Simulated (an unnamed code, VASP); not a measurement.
# B2O3 (boron oxide glass): VASP beside the unnamed code, part 2 of 2

Aim: how closely do two programs agree when they are given the same cell, functional and k mesh?  The cell is taken from a series of runs on this material, whose earlier steps may have relaxed or scaled it; both programs get it as it stands.

VASP 6.6.1 and the unnamed code.

So far: The structure; the unnamed code: relaxation, PBE.

### 3. VASP: single point, PBE

Level of this step: PBE; plane waves and PAW (B, O) (VASP).

The same cell, functional and mesh now go to VASP, with its own data sets and cutoff.

Lines of VASP's logs that name or quote its potential files are left out.

INCAR reads:

```
SYSTEM = B2O3
PREC = Accurate
ENCUT = 520
EDIFF = 1E-06
NELM = 120
ISMEAR = 0
SIGMA = 0.01
LREAL = Auto
ALGO = Normal
GGA = PE
NBANDS = 232
LORBIT = 11
LWAVE = .FALSE.
LCHARG = .FALSE.
ISIF = 2
LASPH = .TRUE.
GGA_COMPAT = .FALSE.
EFERMI = MIDGAP
NCORE = 2
```

POSCAR reads:

```
B2O3
1.0
    9.8947000000      0.0000000000      0.0000000000
    0.0000000000      9.8947000000      0.0000000000
    0.0000000000      0.0000000000      9.8947000000
B O
30 45
Direct
    0.2364498166      0.3335219865      0.8923565141
    0.7733433050      0.4074302404      0.3832860016
    0.3731795810      0.8887586284      0.7310984669
    0.1137275511      0.4396899350      0.7052866686
    0.3262049380      0.5171455426      0.7760114000
    0.9796759882      0.7096425359      0.9075262514
    0.6223533811      0.2263535024      0.9842845160
    0.9017150596      0.0268426531      0.1484734252
    0.9668307276      0.5169029885      0.5167817114
    0.6283161693      0.3589194215      0.6066480035
    0.6307922423      0.6556439306      0.3924626315
    0.8588335169      0.0386267396      0.6785046540
    0.5784814092      0.5452717111      0.7962646669
    0.5542563190      0.8547404166      0.5502642829
    0.0299150050      0.7354038020      0.4009115991
    0.1386701972      0.1543351491      0.4087845008
    0.6571598937      0.1568112222      0.5269184513
    0.0121175983      0.7764864018      0.1416212720
    0.7097233873      0.0559794638      0.2955824836
    0.3275591984      0.6311661799      0.2716403731
    0.1645830596      0.8285041487      0.8147998423
    0.6382305679      0.8503542300      0.1274924960
    0.8258461601      0.1044599634      0.9156012815
    0.7248526989      0.4280271256      0.1293621838
    0.7441054302      0.6488928416      0.9808786522
    0.2755414515      0.2198550739      0.2942484360
    0.3456496912      0.9116597775      0.9612317705
    0.3709864877      0.2324072483      0.0656513083
    0.0183633662      0.9600594258      0.5178529920
    0.4143329257      0.8194791151      0.1805309913
    0.8460084692      0.0790726348      0.2671329095
    0.0669449301      0.8660191820      0.4334239542
    0.6251427532      0.0908971470      0.4011945789
    0.1263403640      0.3401416920      0.8061992784
    0.6838610569      0.3496114081      0.0241745581
    0.6398880209      0.4539197752      0.7078638059
    0.4874427724      0.2017039425      0.9944212558
    0.0033250124      0.7004456931      0.2638281100
    0.4692411089      0.9140549991      0.6345720436
    0.8990368581      0.1025397435      0.0280554236
    0.0485512446      0.7611953874      0.8000242554
    0.9732988368      0.9093150879      0.1460579906
    0.2170555954      0.5380456204      0.6921382154
    0.3247698263      0.4346771504      0.8913054464
    0.7242665265      0.3692178641      0.2602908628
    0.3976674381      0.9118619059      0.0863391513
    0.8839782914      0.4786400800      0.4159095273
    0.6946850334      0.1425510627      0.8985416435
    0.1471393776      0.1603282565      0.2664254601
    0.3435172365      0.5105460499      0.2932276875
    0.5353269932      0.7644193356      0.2072422610
    0.4375675867      0.9148432999      0.8512132758
    0.2460711290      0.8516377455      0.7010419720
    0.9281130302      0.9294672906      0.6157235692
    0.2150140985      0.8840692492      0.9320646407
    0.3700668034      0.2481126260      0.2049582100
    0.2596137326      0.2293753221      0.4364963061
    0.0267415889      0.6403832355      0.5072109311
    0.7229425854      0.3264474921      0.5024912327
    0.5538015301      0.2342466169      0.6111453606
    0.6477407097      0.9795749239      0.1906980505
    0.7646113576      0.5577228213      0.1060163522
    0.7508969448      0.0843987185      0.6067086420
    0.6404135547      0.5337908173      0.4204978423
    0.0557369097      0.0955966325      0.5041486857
    0.3034958109      0.7598613399      0.2491738001
    0.6181187909      0.6174517671      0.8987437719
    0.6195336898      0.7754959726      0.4718889911
    0.8551042477      0.6657604576      0.8863533003
    0.2518216823      0.2371976917      0.9903989004
    0.8934379011      0.0673087613      0.8044710805
    0.7065802905      0.7905545393      0.0324719294
    0.0048308691      0.4312813931      0.6208576309
    0.0370097123      0.7159792616      0.0327549092
    0.4421862209      0.5800175852      0.7360708258
```

KPOINTS reads:

```
Automatic mesh
0
Gamma
1 1 1
0 0 0
```

PAW data sets: B and O (PBE family, release 64).

Run with:

```sh
$ mpirun -np 8 vasp_gam
```

Numbers of over 12 decimals in the logs are rounded to 6 here.

What it wrote:

```text
[banner, memory and clock lines left out]
running    8 mpi-ranks, on    1 nodes
[...]
LDA part: xc-table for (Slater+PW92), standard interpolation
 POSCAR, INCAR and KPOINTS ok, starting setup
[...]
entering main loop
       N       E                     dE             d eps       ncg     rms          rms(c)
DAV:   1     0.334210467481E+04    0.33421E+04   -0.21464E+05   472   0.151E+03
DAV:   2    -0.341437651137E+03   -0.36835E+04   -0.35338E+04   584   0.383E+02
DAV:   3    -0.639275761068E+03   -0.29784E+03   -0.29519E+03   536   0.116E+02
DAV:   4    -0.645209634381E+03   -0.59339E+01   -0.59147E+01   544   0.177E+01
[...]
DAV:  17    -0.585794049550E+03    0.10711E-04   -0.15741E-05   536   0.154E-02    0.541E-03
DAV:  18    -0.585794047592E+03    0.19573E-05   -0.75444E-06   520   0.847E-03    0.382E-03
DAV:  19    -0.585794046958E+03    0.63485E-06   -0.13409E-06   344   0.401E-03
   1 F= -.58579405E+03 E0= -.58579405E+03  d E =0.000000E+00
```

OUTCAR, selected parts (step 3):

```text
  FREE ENERGIE OF THE ION-ELECTRON SYSTEM (eV)
  ---------------------------------------------------
  free  energy   TOTEN  =      -585.7940469576 eV

  energy  without entropy=     -585.7940469576  energy(sigma->0) =     -585.79404696

[... 1 further part left out ...]
```

The run ends at a pressure of 0.23 GPa, with forces up to 6.5 eV/Å.

### 4. Comparison

Known differences besides the PAW data sets themselves: fixed occupations in the unnamed code, narrow Gaussian smearing in VASP; the cutoff is 420 eV in the unnamed code and 520 eV in VASP (PREC = Accurate, projectors in real space). Total energies have different zeros and are not compared.

Forces on 10 of the 75 atoms, picked by the larger force of the two programs (eV/Å; atoms numbered as in POSCAR):

```csv
atom,"unnamed code x, y, z","VASP x, y, z"
B10,"-0.376, -2.593, 0.951","-0.356, -2.509, 0.989"
B11,"-1.173, 0.833, 2.043","-1.165, 0.900, 2.013"
B13,"-2.015, -0.277, -2.588","-1.979, -0.275, -2.591"
B14,"-2.214, 1.104, 1.644","-2.170, 1.148, 1.631"
B18,"-1.970, 1.967, 5.439","-1.931, 1.962, 5.428"
O39,"3.603, -1.405, -5.206","3.597, -1.448, -5.207"
O40,"0.067, -0.430, 2.861","0.044, -0.439, 2.879"
O44,"1.727, 1.990, -0.822","1.749, 2.006, -0.809"
O64,"-0.473, 2.136, -1.211","-0.444, 2.064, -1.199"
O74,"1.325, -2.866, -3.216","1.293, -2.842, -3.230"
```

The forces differ by 36 meV/Å r.m.s., which is 3.2 % of the r.m.s. force of 1.13 eV/Å (both taken over all components).

### 5. The unnamed code: dynamics, PBE

This run makes the geometry at which the two programs are then compared.

The structure compared here is frame 183 of the unnamed code's trajectory.

input.yaml reads:

```yaml
crystal:
  lattice:
    - [9.8947, 0.0, 0.0]
    - [0.0, 9.8947, 0.0]
    - [0.0, 0.0, 9.8947]
  atoms:
    - { symbol: B, position: [0.11212, 0.22767, 0.83092] }
    - { symbol: B, position: [0.55168, 0.05743, 0.42763] }
    - { symbol: B, position: [0.4804, 0.13689, 0.78624] }
    - { symbol: B, position: [0.13311, 0.37094, 0.48491] }
    - { symbol: B, position: [0.46635, 0.53166, 0.72477] }
    - { symbol: B, position: [0.96341, 0.36336, 0.66311] }
    - { symbol: B, position: [0.67202, 0.29788, 0.0041] }
    - { symbol: B, position: [0.98268, 0.2891, 0.30803] }
    - { symbol: B, position: [0.9379, 0.62954, 0.45234] }
    - { symbol: B, position: [0.75143, 0.0166, 0.71426] }
    - { symbol: B, position: [0.31736, 0.07258, 0.61333] }
    - { symbol: B, position: [0.97486, 0.10942, 0.66423] }
    - { symbol: B, position: [0.35574, 0.7514, 0.73419] }
    - { symbol: B, position: [0.18274, 0.86675, 0.60226] }
    - { symbol: B, position: [0.68709, 0.81675, 0.43444] }
    - { symbol: B, position: [0.76555, 0.94648, 0.12369] }
    - { symbol: B, position: [0.8091, 0.42199, 0.42161] }
    - { symbol: B, position: [0.17322, 0.69536, 0.30542] }
    - { symbol: B, position: [0.78649, 0.20689, 0.53922] }
    - { symbol: B, position: [0.42311, 0.55076, 0.23503] }
    - { symbol: B, position: [0.11776, 0.72423, 0.7922] }
    - { symbol: B, position: [0.55562, 0.89586, 0.24191] }
    - { symbol: B, position: [0.86815, 0.15565, 0.96032] }
    - { symbol: B, position: [0.64799, 0.55421, 0.93634] }
    - { symbol: B, position: [0.80541, 0.73118, 0.01114] }
    - { symbol: B, position: [0.36929, 0.08489, 0.19353] }
    - { symbol: B, position: [0.21447, 0.86016, 0.12518] }
    - { symbol: B, position: [0.27293, 0.47977, 0.86873] }
    - { symbol: B, position: [0.94576, 0.70799, 0.21208] }
    - { symbol: B, position: [0.52969, 0.72973, 0.06208] }
    - { symbol: O, position: [0.72081, 0.37094, 0.57433] }
    - { symbol: O, position: [0.66822, 0.68235, 0.50872] }
    - { symbol: O, position: [0.58119, 0.25432, 0.50539] }
    - { symbol: O, position: [0.1207, 0.50252, 0.56664] }
    - { symbol: O, position: [0.78106, 0.40184, 0.02103] }
    - { symbol: O, position: [0.59242, 0.23809, 0.77237] }
    - { symbol: O, position: [0.38906, 0.38126, 0.91577] }
    - { symbol: O, position: [0.37255, 0.35344, 0.3834] }
    - { symbol: O, position: [0.45646, 0.13347, 0.59056] }
    - { symbol: O, position: [0.95675, 0.54117, 0.77181] }
    - { symbol: O, position: [0.94018, 0.84018, 0.73676] }
    - { symbol: O, position: [0.81316, 0.82014, 0.25376] }
    - { symbol: O, position: [0.49993, 0.34259, 0.23822] }
    - { symbol: O, position: [0.54208, 0.37813, 0.64878] }
    - { symbol: O, position: [0.69242, 0.10213, 0.46194] }
    - { symbol: O, position: [0.384, 0.76011, 0.03322] }
    - { symbol: O, position: [0.17622, 0.5168, 0.38189] }
    - { symbol: O, position: [0.67194, 0.29859, 0.16145] }
    - { symbol: O, position: [0.9227, 0.27481, 0.14978] }
    - { symbol: O, position: [0.27285, 0.3391, 0.21672] }
    - { symbol: O, position: [0.52309, 0.88666, 0.09386] }
    - { symbol: O, position: [0.41349, 0.65656, 0.87248] }
    - { symbol: O, position: [0.01661, 0.14915, 0.5224] }
    - { symbol: O, position: [0.86425, 0.03577, 0.58697] }
    - { symbol: O, position: [0.18931, 0.75175, 0.94737] }
    - { symbol: O, position: [0.54203, 0.06628, 0.02462] }
    - { symbol: O, position: [0.40779, 0.84679, 0.24818] }
    - { symbol: O, position: [0.66529, 0.45334, 0.27998] }
    - { symbol: O, position: [0.72088, 0.29632, 0.37834] }
    - { symbol: O, position: [0.77137, 0.47588, 0.79581] }
    - { symbol: O, position: [0.45226, 0.17502, 0.38495] }
    - { symbol: O, position: [0.87277, 0.56492, 0.96482] }
    - { symbol: O, position: [0.00763, 0.34651, 0.80713] }
    - { symbol: O, position: [0.66826, 0.54373, 0.64363] }
    - { symbol: O, position: [0.8799, 0.75396, 0.51666] }
    - { symbol: O, position: [0.56247, 0.66638, 0.32391] }
    - { symbol: O, position: [0.66059, 0.6394, 0.81157] }
    - { symbol: O, position: [0.47602, 0.95065, 0.53043] }
    - { symbol: O, position: [0.83049, 0.64591, 0.66931] }
    - { symbol: O, position: [0.36579, 0.35628, 0.72537] }
    - { symbol: O, position: [0.06933, 0.88446, 0.87379] }
    - { symbol: O, position: [0.97419, 0.0942, 0.10346] }
    - { symbol: O, position: [0.88842, 0.41557, 0.27796] }
    - { symbol: O, position: [0.33968, 0.67232, 0.1998] }
    - { symbol: O, position: [0.50541, 0.68559, 0.70477] }
kpoints:
  mp_grid: { grid: [1, 1, 1] }
hamiltonian:
  xc: pbe
scf:
  occupations: { method: fermi_dirac, width: 0.15 }
output:
  forces: true
basis:
  ecutwfc: "300 eV"
md:
  timestep: 1.875
  n_steps: 550
  ensemble: nvt_langevin
  temperature: 2600
  initial_velocities: maxwell_boltzmann
  seed: 5
  temperature_schedule:
    - { n_steps: 137, end_temperature: 2600 }
    - { n_steps: 137, end_temperature: 1430 }
    - { n_steps: 175, end_temperature: 300 }
    - { n_steps: 100, end_temperature: 300 }
```

Run with:

```sh
$ dft run input.yaml --threads 4 --pin off --max-ram 15360MiB --backend cpu --events-out ev --progress --plain --runs-dir out
```

What it wrote:

```text
Warning: md: disabling space-group detection — thermal motion breaks the input geometry's symmetry, so no spatial operation reduces the k-mesh or symmetrises the density; time reversal is kept, so that k and −k are solved as one point where they differ and the mesh holds both, and exact exchange and, on two spinor components, a DFT+U term hold to it where the run has them: on two components no moment then forms, and  [...]
[...]
atom   8  B      0.94285374     0.39479725    -1.08981019
[...]
atom  72  O      0.84895531     0.33752650     0.04314197
  atom  73  O     -0.21713992    -0.00803367     0.05326312
  atom  74  O      1.46289367    -2.89919392    -3.11413233
  atom  75  O      1.12257722     0.03774731     1.21302364
  max |Σ_I F_I| component: 3.91e-5 eV/Å
--- MD trajectory: 550 steps, t = 0.0 → 1031.2 fs ---
  final state: T = 540.1 K   F+E_penalty+E_count = -30240.46286025 eV   E_kin = 5.236106 eV
[key lines of the parts left out:]
SCF converged after 10 iterations
Free energy (F): -30240.462860 eV
Fermi energy:    1.795230 eV
```

It took 22 min on 4 threads of Intel Xeon 6975P-C (Granite Rapids), shared host; peak memory 0.97 GiB.

### 6. VASP: single point, PBE

The same cell, functional, mesh and smearing now go to VASP, with its own data sets and cutoff.

Edit INCAR of step 3 so:

```diff
@@ -5,4 +5,4 @@
 NELM = 120
-ISMEAR = 0
-SIGMA = 0.01
+ISMEAR = -1
+SIGMA = 0.15
 LREAL = Auto
```

POSCAR reads:

```
B2O3
1.0
    9.8947000000      0.0000000000      0.0000000000
    0.0000000000      9.8947000000      0.0000000000
    0.0000000000      0.0000000000      9.8947000000
B O
30 45
Direct
    0.2958957826      0.2918127887      0.7014563352
    0.7430543624      0.6745631500      0.2671531224
    0.2898016110      0.7568698394      0.6296300039
    0.1487867242      0.3977482895      0.5765611893
    0.3755141641      0.4419335604      0.5621292207
    0.8966113172      0.7485017231      0.9367135941
    0.5682334987      0.3053756051      0.9978069067
    0.9691855236      0.0458225110      0.2392088694
    0.9685286062      0.4631570437      0.3968184988
    0.6006548961      0.3772524685      0.7343325215
    0.6092150343      0.8334765076      0.4266728653
    0.8663729067      0.1053291156      0.7778810879
    0.5089997676      0.6443449523      0.6916935329
    0.4775687995      0.7481378920      0.5250285506
    0.9818185493      0.7609831526      0.4379920564
    0.1630569901      0.1388824320      0.3875711239
    0.7023153810      0.3408491415      0.3411927598
    0.0377171617      0.8427542017      0.1832395121
    0.7127249942      0.0785066753      0.3111059456
    0.2584211750      0.6618694857      0.3023841046
    0.0874003254      0.8202775223      0.7905040072
    0.6149756941      0.9364002951      0.0772534791
    0.7513012017      0.0922514073      0.0083276906
    0.6069613025      0.5135375504      0.0780417799
    0.6680748279      0.6861956401      0.8901937401
    0.2105672734      0.1596005943      0.1852304769
    0.3071038030      0.7297947386      0.8676463157
    0.3352501844      0.2389865281      0.9746733100
    0.0147553741      0.0197681587      0.5752170354
    0.4243888142      0.7878055929      0.1187403357
    0.8448563372      0.0322596946      0.2762691138
    0.9773919371      0.8800064681      0.4845422297
    0.6737950620      0.2169545312      0.2994431362
    0.1521622687      0.3079426360      0.6848615926
    0.6733705923      0.4018818155      0.0410724934
    0.6373209900      0.3081952965      0.6107714231
    0.4314936279      0.3016564423      0.0457113404
    0.1339808180      0.7617310277      0.2507301889
    0.3471353351      0.7986396758      0.5050481571
    0.9659211497      0.1178004386      0.9829100428
    0.9605849596      0.8151333542      0.7927476326
    0.0682486584      0.9875792091      0.1885655957
    0.2528424308      0.4675735495      0.5693957371
    0.3517438629      0.2699222816      0.5825441903
    0.8163360183      0.6216661445      0.1897682598
    0.3974349904      0.7157670268      0.9809089715
    0.8568324457      0.4182946426      0.3368571053
    0.6422327104      0.1956501966      0.0040931003
    0.0760204958      0.1983182916      0.2792100822
    0.2719334593      0.5970570103      0.3893195347
    0.4941938614      0.8961666347      0.1404186079
    0.3566252640      0.6608386308      0.7508767320
    0.1985709521      0.8470090048      0.6678929124
    0.0104803582      0.0377980131      0.7126845685
    0.1855437760      0.7962949862      0.8902038465
    0.2218965709      0.1988943576      0.0510677433
    0.2679717424      0.0980120671      0.2913074676
    0.9692461621      0.6236874286      0.4512415738
    0.6335108695      0.4556378667      0.3532092939
    0.5445238360      0.4115233408      0.8378829070
    0.6702679212      0.0290559593      0.1545675968
    0.6041416112      0.6349055555      0.0502491233
    0.8357504523      0.1917187990      0.7034270872
    0.6890355443      0.7224069451      0.3829929154
    0.1349005023      0.0462267679      0.4990045176
    0.3695008439      0.7023153810      0.2087986498
    0.6138336685      0.6724812273      0.7630953945
    0.6318028844      0.0037494820      0.4205281615
    0.7932226343      0.6684386591      0.9108108381
    0.3192416142      0.2579461732      0.8387924849
    0.8659383306      0.0387682295      0.9007751625
    0.6720163320      0.8924878976      0.9768360840
    0.0318453313      0.3938876368      0.4977210022
    0.9640110362      0.7720294703      0.0394756789
    0.4861491506      0.5027944253      0.5985325477
```

KPOINTS is that of step 3.

Run with:

```sh
$ mpirun -np 8 vasp_gam
```

What it wrote:

```text
[... set-up lines as in an earlier step ...]
 entering main loop
       N       E                     dE             d eps       ncg     rms          rms(c)
DAV:   1     0.333742668156E+04    0.33374E+04   -0.21398E+05   480   0.151E+03
DAV:   2    -0.280892068657E+03   -0.36183E+04   -0.34692E+04   584   0.378E+02
DAV:   3    -0.591730528591E+03   -0.31084E+03   -0.30721E+03   536   0.118E+02
DAV:   4    -0.598986368544E+03   -0.72558E+01   -0.72145E+01   560   0.187E+01
[...]
DAV:  21    -0.536047392326E+03    0.79947E-05   -0.23286E-05   512   0.101E-02    0.551E-03
DAV:  22    -0.536047391034E+03    0.12914E-05   -0.24645E-06   400   0.525E-03    0.447E-03
DAV:  23    -0.536047390357E+03    0.67728E-06   -0.16840E-06   344   0.365E-03
   1 F= -.53604739E+03 E0= -.53574548E+03  d E =-.603822E+00
```

Parts of OUTCAR (step 6):

```text
  FREE ENERGIE OF THE ION-ELECTRON SYSTEM (eV)
  ---------------------------------------------------
  free  energy   TOTEN  =      -536.0473903570 eV

  energy  without entropy=     -535.4435679042  energy(sigma->0) =     -535.74547913

[... 1 part as in an earlier step ...]
```

The gap is under twice the smearing width, so the edge states are partly filled and the run can't tell a small gap from a semimetal.

### 7. Comparison

What differs besides the data sets and the points named for the pairs above, as far as they apply: the cutoff is 300 eV in the unnamed code and 520 eV in VASP (PREC = Accurate, projectors in real space). Total energies have different zeros and are not compared.

Forces on 10 of the 75 atoms, picked by the larger force of the two programs (eV/Å; atoms numbered as in POSCAR):

```csv
atom,"unnamed code x, y, z","VASP x, y, z"
B4,"-7.161, -4.517, 1.456","-7.291, -4.519, 1.445"
B10,"2.285, -4.492, -8.379","2.312, -4.488, -8.482"
B12,"5.205, -4.587, 1.060","5.197, -4.765, 1.299"
B20,"-0.200, 13.035, -17.424","-0.202, 13.310, -17.822"
O43,"-0.263, 7.495, -0.691","-0.217, 7.355, -0.688"
O48,"4.292, -6.656, -2.928","4.263, -6.650, -2.932"
O50,"0.837, -11.576, 13.879","0.899, -11.883, 14.293"
O63,"-3.612, 5.791, -4.072","-3.627, 5.874, -4.167"
O72,"2.579, -2.489, -6.485","2.548, -2.448, -6.480"
O74,"3.532, 3.104, 6.639","3.470, 3.092, 6.592"
```

The forces differ by 92 meV/Å r.m.s., which is 2.8 % of the r.m.s. force of 3.26 eV/Å (both taken over all components).

### 8. Summary of results

```yaml
r_m_s_force_difference_single_point_pbe: 3.2 % of the r.m.s. force
r_m_s_force_difference_single_point_pbe: 2.8 % of the r.m.s. force
```

The r.m.s. force difference is 3.2 % of the r.m.s. force (single point, PBE), beyond the 3 % picked in this series as the mark of a large difference. No further run finished for the single point, PBE pair, so its cause stays open. 3 further runs on this material are not shown. How closely two codes agree says nothing of how well the functional describes the real material.

[Lines on the potential files, build, host, timing and source positions are cut from VASP's logs without a mark.]

[Logs are printed without paths, hosts, clocks, repeated set-up lines and the standing remarks that a program may print on its own settings, such as how far it seeks lower states.]

[Hosts, paths, dates, database ids (printed as entryN), source tags and the programs' standing remarks are cut or masked in the printed files.]
